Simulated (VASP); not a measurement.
Input:

```
FeP
1.0
    3.53777     0.00000     0.00000
    0.00000     3.53777     0.00000
    0.00000     0.00000     6.22932
Fe P
2 2
Direct
  0.00000   0.50000   0.00000
  0.50000   0.00000   0.50000
  0.00000   0.00000   0.25000
  0.00000   0.00000   0.75000
```
Starting moments (μB, in the order of the record's atoms Fe Fe P P): 4.0 4.0 0.0 0.0.

Calculation: PBE GGA, VASP's PBE PAW potentials (set 64) (plane waves; VASP). Numerical set-up: 300 eV cut-off, 5×5×3 Γ-centred mesh, Fermi-Dirac smearing of 0.050 eV, potentials Fe P.

At this cut-off the stress carries a Pulay error, which pulls relaxed volumes low. Energy and stress use the plane-wave basis of the starting cell.

### Question
The ions, cell shape and volume are relaxed. Which structure does the run end with?

### Answer

```
FeP
1.0
    2.61742     0.00000     0.00000
    0.00000     2.61742     0.00000
    0.00000     0.00000     7.12682
Fe P
2 2
Direct
  0.00000   0.50000   0.00000
  0.50000   0.00000   0.50000
  0.00000   0.00000   0.25000
  0.00000   0.00000   0.75000
```
Space group P4_2/mmc (131), at a tolerance of 0.03 Å. The cell ends with 0.00 μB, on the sites 0.00 0.00 0.00 0.00 μB.

### Question
How do energy and volume change from the first to the last step?

### Answer
The energy (σ→0) changes by -580.8 meV/atom and the volume by -37.4 %, in 22 ionic steps.

| step | E(σ→0) (eV) | max force (eV/Å) | pressure (GPa) | volume (Å³) |
|---|---|---|---|---|
| 1 | -25.6458 | 0.000 | -8.80 | 77.96 |
| 2 | -25.9042 | 0.000 | 2.59 | 66.50 |
| 3 | -25.9225 | 0.000 | 0.11 | 68.63 |
| 4 | -25.9910 | 0.000 | -0.50 | 67.68 |
| 5 | -26.2973 | 0.000 | -1.65 | 64.64 |
| 6 | -27.2905 | 0.000 | -6.16 | 57.80 |
| 7 | -25.3801 | 0.000 | 20.55 | 42.22 |
| 8 | -27.6889 | 0.000 | -13.87 | 54.79 |
| 9 | -27.8069 | 0.000 | -12.84 | 52.18 |
| 10 | -27.7939 | 0.000 | -13.29 | 53.06 |
| 11 | -27.8023 | 0.000 | -13.51 | 52.77 |
| 12 | -27.8161 | 0.000 | -12.44 | 51.89 |
| 13 | -27.8339 | 0.000 | -11.76 | 51.71 |
| 14 | -27.8810 | 0.000 | -9.65 | 51.16 |
| 15 | -27.9461 | 0.000 | -5.16 | 50.08 |
| 16 | -27.9472 | 0.000 | 5.45 | 47.95 |
| 17 | -27.9693 | 0.000 | -0.29 | 49.03 |
| 18 | -27.9693 | 0.000 | -0.04 | 48.97 |
| 19 | -27.9694 | 0.000 | 0.00 | 48.97 |
| 20 | -27.9694 | 0.000 | 0.03 | 48.95 |
| 21 | -27.9693 | 0.000 | 0.08 | 48.91 |
| 22 | -27.9692 | 0.000 | 0.09 | 48.83 |

The structure was generated: FeP was put into an ordered model structure, which need not be its known phase. This run relaxes it. Symmetry was kept, so distortions that lower it aren't found. The k-mesh is coarse (spacing up to 0.48 per Å, 2π included), so the numbers may not be converged in it. The run is one of a series of settings (EDIFFG = -0.01, IBRION = 2, ISIF = 3, NSW = 50 against the base run), some of them coarse on purpose.
